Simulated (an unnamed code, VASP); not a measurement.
# Cross-check of ZrN (ZrN strained to the junction's net) between VASP and the unnamed code

One calculation is typed for both programs; each brings its own data sets. How far apart do they land? The cell is generated by rule, not measured, and may not be a known phase. The structure shown is the end of the unnamed-code relaxation below.

Main program and level: unnamed code; plane waves, with VASP 6.6.1 beside it; PBE.

**1. Set-up**

Symmetry: R-3m, No. 166, trigonal system. Conventional cell: a = 3.149 Å, b = 3.149 Å, c = 8.165 Å, α = 90.00°, β = 90.00°, γ = 120.00°. Nearest to Zr lie 6 N at 2.27 Å. Nearest to N lie 6 Zr at 2.27 Å. Farther neighbours and most contacts between anions are not listed.

**2. The unnamed code: relaxation, PBE**

The unnamed code runs on its default PAW (the set named soft_2) files.

This run makes the geometry at which the two programs are then compared.

Input file input.yaml:

```yaml
crystal:
  lattice:
    - [3.149, 0.0, 0.0]
    - [-1.5745, 2.7271139965, 0.0]
    - [0.0, 0.0, 8.1452270752]
  atoms:
    - { symbol: Zr, position: [0.0, 0.0, 0.0] }
    - { symbol: "N", position: [0.3333333333, 0.6666666667, 0.1666666667] }
    - { symbol: Zr, position: [0.6666666667, 0.3333333333, 0.3333333333] }
    - { symbol: "N", position: [0.0, 0.0, 0.5] }
    - { symbol: Zr, position: [0.3333333333, 0.6666666667, 0.6666666667] }
    - { symbol: "N", position: [0.6666666667, 0.3333333333, 0.8333333333] }
kpoints:
  mp_grid: { grid: [12, 12, 4] }
scf:
  occupations: { method: fermi_dirac, width: 0.1 }
  max_iter: 150
hamiltonian:
  xc: pbe
relax:
  f_tol: 0.01
  max_steps: 40
  cell: { fix: [a, b, angles] }
```

Started as:

```bash
$ dft run input.yaml --threads 4 --pin off --max-ram 10240MiB --backend cpu --events-out ev --progress --plain --runs-dir out
```

Numbers of over 12 decimals in the logs are rounded to 6 here.

Log:

```text
Engine: dft, aarch64-unknown-linux-gnu
Pseudopotentials: kind: paw
Pseudopotential: Zr, paw, valence charge 12, recommended cutoff 420 eV (normal), Zr.paw
Pseudopotential: N, paw, valence charge 5, recommended cutoff 420 eV (normal), N.paw
Functional definition: PBE
  parameter kappa = 0.804
  parameter beta = 0.066725
  exchange = pbe_x(kappa = kappa, mu = beta*pi^2/3)
  correlation = pbe_c(beta = beta)
Crystal: 6 atoms, lattice volume = 69.949 Å³
Basis set: ecut = 420 eV, 1359 PW (Γ), exchange–correlation on 48×48×120 points (8 copies of the dense FFT grid, shifted against one another)
Bands: 32, of which v1, the nominal top of the filled ones, is band 26 counted from 1 (25 counted from 0)
Symmetry: 36 space group operations
Space group: R-3m (ITA 166), of the structure as read, at distance tolerance 4.1e-5 Å
k-points: 69 of 576
Non-local potential: Zr, projectors of the file, l = 0: 3, l = 1: 2, l = 2: 2, l = 3: 2
Non-local potential: N, projectors of the file, l = 0: 2, l = 1: 2, l = 2: 1
PAW form: soft (Blöchl's): semilocal exchange-correlation on the pseudo side does not see the compensation charge
PAW one-centre angular grid: Zr, 590 points (default); XC on 64 Gauss nodes
PAW one-centre angular grid: N, 110 points (default); XC on 64 Gauss nodes
Initial density: superposition of atomic densities (neutral atoms: chi_scale 0, normalization atom), corrected by the library's trained network
Initial wavefunctions: pseudopotential atomic-orbital guess
Functional: x = pbe(κ = 0.804, μ = 0.219515), c = pbe(β = 0.066725)
SCF iter   1: F=—  HF=-13713.766604 eV  |F-HF|=—  |Δ(HF+E_count)|=         —  Δρ=1.70e-3  dr2=1.87e-3  ethr=1.77e-3  ⟨swp⟩=4.7  Hψ=8493  notcnv=0
preconditioner: auto → Kerker (q_TF=auto, 2.588 Å⁻¹)  [metal: Δε(μ)=0.026 eV  Ē_g=17.544 eV  σ=0.100 eV  W_gap=0.06  n_scr=24 (ndim 8)  ℏωp=29.8 eV  f_vac=0.000  D(μ)=1.84/eV (n_scr^D=4)]
SCF iter   2: F=—  HF=-13713.764566 eV  |F-HF|=—  |Δ(HF+E_count)|=   2.04e-3  Δρ=7.03e-4  dr2=2.17e-4  ethr=3.66e-6  ⟨swp⟩=2.0  Hψ=4508  notcnv=0
SCF iter   3: F=—  HF=-13713.764611 eV  |F-HF|=—  |Δ(HF+E_count)|=   4.58e-5  Δρ=3.05e-4  dr2=5.07e-5  ethr=4.25e-7  ⟨swp⟩=1.9  Hψ=2661  notcnv=0
SCF iter   4: F=—  HF=-13713.764635 eV  |F-HF|=—  |Δ(HF+E_count)|=   2.40e-5  Δρ=5.07e-5  dr2=1.56e-6  ethr=9.95e-8  ⟨swp⟩=3.0  Hψ=4205  notcnv=0
SCF iter   5: F=—  HF=-13713.764635 eV  |F-HF|=—  |Δ(HF+E_count)|=   6.18e-8  Δρ=1.64e-5  dr2=1.78e-7  ethr=3.07e-9  ⟨swp⟩=2.0  Hψ=3111  notcnv=0
SCF iter   6: F=-13713.764635 eV  HF=-13713.764635 eV  |F-HF|=1.40e-9  |Δ(HF+E_count)|=   3.06e-8  Δρ=3.20e-6  dr2=4.12e-9  ethr=1.96e-10  ⟨swp⟩=4.0  Hψ=6942  notcnv=0
SCF 1 converged in 6 iterations: F = -13713.764635 eV  dr2 = 4.12e-9
  greatest PAW one-centre occupation: 0.996 electrons in one spin orbital (limit 2), on the Zr atom at site 4 (counted from 0), in its partial waves of l = 0
relax step   1: F+E_penalty+E_count = -13713.76463524 eV  Δ(F+E_penalty+E_count) = +0.000e0 eV  max|allowed force component| = 4.233e-27 eV/Å  Δτ_max = 0.0000 Å  P = +10.692 GPa  Ω = 69.949 Å³  fix = [a, b, alpha, beta, gamma]  reactions: a +15.479, b +15.479 GPa  (6 SCF iters, dr2 threshold 1.00e-7 eV, accepted)
[...]
relax step   2: F+E_penalty+E_count = -13713.76408203 eV  Δ(F+E_penalty+E_count) = +5.532e-4 eV  max|allowed force component| = 5.057e-27 eV/Å  Δτ_max = 0.0000 Å  P = +9.400 GPa  Ω = 70.257 Å³  energy of the carried Pulay correction = -7.061e-4 eV  fix = [a, b, alpha, beta, gamma]  reactions: a +14.577, b +14.577 GPa  (4 SCF iters, dr2 threshold 6.00e-7 eV, accepted)
[...]
relax step   3: F+E_penalty+E_count = -13713.76483080 eV  Δ(F+E_penalty+E_count) = -7.488e-4 eV  max|allowed force component| = 7.374e-26 eV/Å  Δτ_max = 0.0000 Å  P = +9.991 GPa  Ω = 70.115 Å³  energy of the carried Pulay correction = -3.816e-4 eV  fix = [a, b, alpha, beta, gamma]  reactions: a +14.989, b +14.989 GPa  (4 SCF iters, dr2 threshold 6.00e-7 eV, accepted)
[...]
relax step   4: F+E_penalty+E_count = -13713.76522036 eV  Δ(F+E_penalty+E_count) = -3.896e-4 eV  max|allowed force component| = 1.758e-28 eV/Å  Δτ_max = 0.0000 Å  P = +9.999 GPa  Ω = 70.115 Å³  fix = [a, b, alpha, beta, gamma]  reactions: a +14.993, b +14.993 GPa  stress off target by 1.13e-2 GPa on what of the cell is left free  SCF on the basis re-selected at this cell (its energy is not comparable with the rows above)  (5 SCF iters)
basis re-selected at this cell: Δ(F+E_penalty+E_count) = -3.896e-4 eV, ΔP = +0.008 GPa vs the last step (what re-selecting the basis moved, of the pressure what is left beyond the Pulay correction that the steps carried, after the strain that the cell walked since its last selection, with what the two solves' SCF thresholds leave and, on support functions, any second-order correction that the steps lacked; it is no m [...]
SCF converged after 5 iterations
Free energy (F): -13713.765220 eV
Harris-Foulkes:  -13713.765220 eV  (|F-HF|=1.82e-12)
Internal energy: -13713.704711 eV  (E = F + TS)
E sigma→0 (E₀):  -13713.734966 eV
Entropy (-TS):   -0.060509 eV (-10.085 meV/atom)
Fermi energy:    18.215966 eV
--- Per-component energies (eV) ---
  E_band       = -48.758322
  E_kinetic    = 1409.598796
  E_local      = -1814.861751  (includes V_loc(G=0)·N_el)
  E_nonlocal   = 369.867276
  E_hartree    = 548.574986
  E_xc         = -674.884295
  E_vxc        = -815.045083  (∫ρ·V_xc dr)
  E_paw        = -9241.796682  (= ΣΔE_a)
  E_vpaw       = -295.467869  (= ΣTr[D̂ρ^β])
  E_aug_tail   = 0.000344  (compensation charges beyond the density's cutoff)
  E_ewald      = -4310.203386
  E_smearing   = -0.060509  (= −TS)
  E_closure    = 0.000000  (closes the sum)
  Σ components = -13713.765220   (vs F -13713.765220, Δ=0.00e0)
--- Forces (eV/Å), atoms counted from 1 ---
  atom   1  Zr     0.00000000    -0.00000000     0.00000000
  atom   2  N      0.00000000     0.00000000     0.00000000
  atom   3  Zr    -0.00000000     0.00000000     0.00000000
  atom   4  N      0.00000000     0.00000000     0.00000000
  atom   5  Zr     0.00000000     0.00000000     0.00000000
  atom   6  N     -0.00000000    -0.00000000     0.00000000
  max |Σ_I F_I| component: 1.44e-28 eV/Å
--- Stress (GPa, compression-positive) ---
       14.993254       0.000000       0.000000
       -0.000000      14.993254       0.000000
        0.000000       0.000000       0.011315
  P = ⅓ Tr σ = 9.9993 GPa (99.993 kbar)
--- Relaxed structure (3 steps of the walk, 3 accepted, 1 SCFs on fresh bases) ---
  F+E_penalty+E_count = -13713.76522036 eV   max|allowed force component| = 1.758e-28 eV/Å   (the final SCF, on the basis selected at the relaxed cell)
  cell:  # Å, volume = 70.1148 Å³
    - [3.149000, 0, 0]
    - [-1.574500, 2.727114, 0]
    - [0, 0, 8.164583]
  atoms:
    - { symbol: Zr, position: [0, 0, 0] }
    - { symbol: N, position: [0.333333, 0.666667, 0.166667] }
    - { symbol: Zr, position: [0.666667, 0.333333, 0.333333] }
    - { symbol: N, position: [0, 0, 0.5] }
    - { symbol: Zr, position: [0.333333, 0.666667, 0.666667] }
    - { symbol: N, position: [0.666667, 0.333333, 0.833333] }
```

It took 7.5 s on 4 threads of Arm Neoverse V1, shared host; peak memory 0.47 GiB.

The column dr2 measures how far the density is from self-consistency, as an energy; F and HF (Harris–Foulkes) agree once it is small.

**3. VASP: single point, PBE**

The same cell, functional, mesh and smearing now go to VASP, with its own data sets.

Lines of VASP's logs that name or quote its potential files are left out.

Input file INCAR:

```
SYSTEM = ZrN
PREC = Accurate
ENCUT = 600
EDIFF = 1E-06
NELM = 120
ISMEAR = -1
SIGMA = 0.1
LREAL = .FALSE.
ALGO = Normal
GGA = PE
NBANDS = 31
LASPH = .TRUE.
LORBIT = 11
LWAVE = .FALSE.
LCHARG = .FALSE.
ISIF = 2
GGA_COMPAT = .FALSE.
KPAR = 2
```

Input file POSCAR:

```
ZrN
1.0
    3.1490000000      0.0000000000      0.0000000000
   -1.5745000000      2.7271139965      0.0000000000
    0.0000000000      0.0000000000      8.1645825621
Zr N
3 3
Direct
    0.0000000000      0.0000000000      0.0000000000
    0.6666666667      0.3333333333      0.3333333333
    0.3333333333      0.6666666667      0.6666666667
    0.3333333333      0.6666666667      0.1666666667
    0.0000000000      0.0000000000      0.5000000000
    0.6666666667      0.3333333333      0.8333333333
```

Input file KPOINTS:

```
Automatic mesh
0
Gamma
12 12 4
0 0 0
```

The projector-augmented-wave data sets are Zr_sv and N (PBE family, release 64).

Started as:

```bash
$ mpirun -np 2 vasp_std
```

Log:

```text
[banner, memory and clock lines left out]
running    2 mpi-ranks, on    1 nodes
 distrk:  each k-point on    1 cores,    2 groups
 distr:  one band on    1 cores,    1 groups

 POSCAR found type information on POSCAR ZrN
 POSCAR found :  2 types and       6 ions
 LDA part: xc-table for (Slater+PW92), standard interpolation
 POSCAR, INCAR and KPOINTS ok, starting setup
 FFT: planning ... GRIDC
 FFT: planning ... GRID_SOFT
 FFT: planning ... GRID
 WAVECAR not read
 entering main loop
       N       E                     dE             d eps       ncg     rms          rms(c)
DAV:   1     0.549238687500E+03    0.54924E+03   -0.30916E+04  4278   0.188E+03
DAV:   2    -0.227115610979E+02   -0.57195E+03   -0.55617E+03  5028   0.507E+02
DAV:   3    -0.689997641315E+02   -0.46288E+02   -0.45846E+02  6758   0.128E+02
DAV:   4    -0.712488872810E+02   -0.22491E+01   -0.22439E+01  6290   0.239E+01
DAV:   5    -0.713002171183E+02   -0.51330E-01   -0.51323E-01  5923   0.367E+00    0.400E+01
DAV:   6    -0.609762983761E+02    0.10324E+02   -0.63409E+01  4971   0.407E+01    0.172E+01
DAV:   7    -0.609693411354E+02    0.69572E-02   -0.55804E+00  6683   0.108E+01    0.972E+00
DAV:   8    -0.609540871104E+02    0.15254E-01   -0.30157E-01  5153   0.373E+00    0.979E-01
DAV:   9    -0.609444472205E+02    0.96399E-02   -0.12607E-01  5815   0.148E+00    0.685E-01
DAV:  10    -0.609438204697E+02    0.62675E-03   -0.16622E-02  5442   0.867E-01    0.177E-01
DAV:  11    -0.609438931222E+02   -0.72653E-04   -0.63807E-04  6475   0.190E-01    0.431E-02
DAV:  12    -0.609438693248E+02    0.23797E-04   -0.55132E-05  5754   0.446E-02    0.156E-02
DAV:  13    -0.609438694529E+02   -0.12818E-06   -0.34190E-06  4520   0.128E-02
   1 F= -.60943869E+02 E0= -.60913624E+02  d E =-.604907E-01
```

From OUTCAR (step 3):

```text
ion  position               nearest neighbor table
   1  0.000  0.000  0.000-   4 2.27   6 2.27   4 2.27   6 2.27   6 2.27   4 2.27   2 3.27   3 3.27
                             3 3.27   2 3.27   3 3.27   2 3.27
   2  0.667  0.333  0.333-   4 2.27   4 2.27   4 2.27   5 2.27   5 2.27   5 2.27   1 3.27   1 3.27
                             1 3.27   3 3.27   3 3.27   3 3.27
   3  0.333  0.667  0.667-   6 2.27   6 2.27   6 2.27   5 2.27   5 2.27   5 2.27   1 3.27   1 3.27
                             1 3.27   2 3.27   2 3.27   2 3.27
   4  0.333  0.667  0.167-   2 2.27   2 2.27   2 2.27   1 2.27   1 2.27   1 2.27
   5  0.000  0.000  0.500-   2 2.27   3 2.27   3 2.27   2 2.27   2 2.27   3 2.27
   6  0.667  0.333  0.833-   3 2.27   3 2.27   3 2.27   1 2.27   1 2.27   1 2.27

  LATTYP: Found a hexagonal cell.
 ALAT       =     3.1490000000
 C/A-ratio  =     2.5927540686

 Subroutine GETGRP returns: Found 12 space group operations
 (whereof 12 operations were pure point group operations)

The static configuration has the point symmetry D_3d.

 Found     69 irreducible k-points:

   k-points           NKPTS =     69   k-points in BZ     NKDIM =     69   number of bands    NBANDS=     31

   dimension x,y,z NGX =    28 NGY =   28 NGZ =   70
   dimension x,y,z NGXF=    56 NGYF=   56 NGZF=  140

   ENCUT  =  600.0 eV  44.10 Ry    6.64 a.u.   6.29  6.29 16.31*2*pi/ulx,y,z

   NELECT =      51.0000    total number of electrons

 k-points in reciprocal lattice and weights: Automatic mesh
   0.00000000  0.00000000  0.00000000       0.002
   0.08333333  0.00000000  0.00000000       0.010
   0.16666667  0.00000000  0.00000000       0.010
   0.25000000  0.00000000  0.00000000       0.010
   0.33333333  0.00000000  0.00000000       0.010
   0.41666667  0.00000000  0.00000000       0.010
   0.50000000  0.00000000  0.00000000       0.005
   0.08333333  0.08333333  0.00000000       0.010
   0.16666667  0.08333333  0.00000000       0.021
[...]
0.33333333  0.25000000  0.50000000       0.021
   0.33333333  0.33333333  0.50000000       0.003

 average (electrostatic) potential at core
       1 -71.8197       2 -71.8197       3 -71.8197       4 -57.1688       5 -57.1688
       6 -57.1688

 E-fermi :  12.3243

 k-point     1 :       0.0000    0.0000    0.0000
  band No.  band energies     occupation
    ...
     23       9.7876      2.00000
     24       9.7876      2.00000
     25      11.3968      1.99981
     26      12.1792      1.62031
     27      12.1792      1.62031
     28      13.7783      0.00000
     29      13.7783      0.00000
     30      14.0730      0.00000
     31      14.0740      0.00000

 k-point     2 :       0.0833    0.0000    0.0000
  band No.  band energies     occupation
    ...
     22       9.0196      2.00000
     23       9.2843      2.00000
     24       9.5162      2.00000
     25      11.5709      1.99893
     26      12.2403      1.39694
     27      12.4503      0.44205
     28      13.0187      0.00193
     29      13.6050      0.00001
     30      14.0238      0.00000
     31      14.3783      0.00000

 k-point     3 :       0.1667    0.0000    0.0000
  band No.  band energies     occupation
    ...
     22       7.9891      2.00000
     23       8.5474      2.00000
     24       8.9467      2.00000
     25      11.7414      1.99414
     26      11.9299      1.96200
     27      12.6404      0.08132
     28      13.1206      0.00070
     29      13.7996      0.00000
     30      14.0066      0.00000
     31      15.1605      0.00000

  Total        6.6362214      6.6362214      0.0871166      0.0000000      0.0000000     -0.0000000
  in kB      151.6427003    151.6427003      1.9906814      0.0000000      0.0000000     -0.0000000
  external PRESSURE =     101.7586940 kB  Pullay stress =       0.0000000 kB

  energy-cutoff  :      600.00
  volume of cell :       70.11
      direct lattice vectors                 reciprocal lattice vectors
     3.149000000  0.000000000  0.000000000     0.317561131  0.183344004  0.000000000
    -1.574500000  2.727113996  0.000000000     0.000000000  0.366688008  0.000000000
     0.000000000  0.000000000  8.164582562     0.000000000  0.000000000  0.122480236

 POSITION                                       TOTAL-FORCE (eV/Angst)
 -----------------------------------------------------------------------------------
      0.00000      0.00000      0.00000         0.000000     -0.000000     -0.000000
      1.57450      0.90904      2.72153        -0.000000     -0.000000     -0.000000
     -0.00000      1.81808      5.44306         0.000000      0.000000      0.000000
     -0.00000      1.81808      1.36076        -0.000000      0.000000      0.000000
      0.00000      0.00000      4.08229        -0.000000     -0.000000     -0.000000
      1.57450      0.90904      6.80382        -0.000000     -0.000000     -0.000000
 -----------------------------------------------------------------------------------
    total drift:                               -0.000000      0.000000      0.000000

  FREE ENERGIE OF THE ION-ELECTRON SYSTEM (eV)
  ---------------------------------------------------
  free  energy   TOTEN  =       -60.9438694529 eV

  energy  without entropy=      -60.8833787364  energy(sigma->0) =      -60.91362409

 total charge
# of ion       s       p       d       tot
------------------------------------------
    1        2.167   6.039   1.712   9.919
    2        2.167   6.039   1.712   9.919
    3        2.167   6.039   1.712   9.919
    4        1.242   2.485   0.000   3.728
    5        1.242   2.485   0.000   3.728
    6        1.242   2.485   0.000   3.728
--------------------------------------------------
tot         10.229  25.574   5.137  40.940

[... 3 further parts left out ...]
```

The run ends at a pressure of 10.18 GPa.

**4. Side by side**

Known differences besides the potentials themselves: the cutoff is 420 eV in the unnamed code and 600 eV in VASP; the unnamed code's pressure holds a Pulay correction, VASP's none. Total energies have different zeros and are not compared.

Both answers:

| quantity | unnamed code | VASP | difference |
| --- | --- | --- | --- |
| pressure (GPa) | 10.00 | 10.18 | -0.18 |

**5. Summary of results**

| Item | Value |
| --- | --- |
| difference in pressure (single point, PBE) | -0.18 GPa |

The difference in pressure is -0.18 GPa (single point, PBE), within the 1 GPa picked in this series as the mark of a large difference. Such differences can come from data sets, numerical settings and the points named under the comparisons, not from the functional's error against experiment.

[Lines on the potential files, build, host, timing and source positions are cut from VASP's logs without a mark.]

[Logs are printed without paths, hosts, clocks, repeated set-up lines and the standing remarks that a program may print on its own settings, such as how far it seeks lower states.]

[Hosts, paths, dates, database ids (printed as entryN), source tags and the programs' standing remarks are cut or masked in the printed files.]

[VASP runs that did not converge can be left out without a line of their own.]
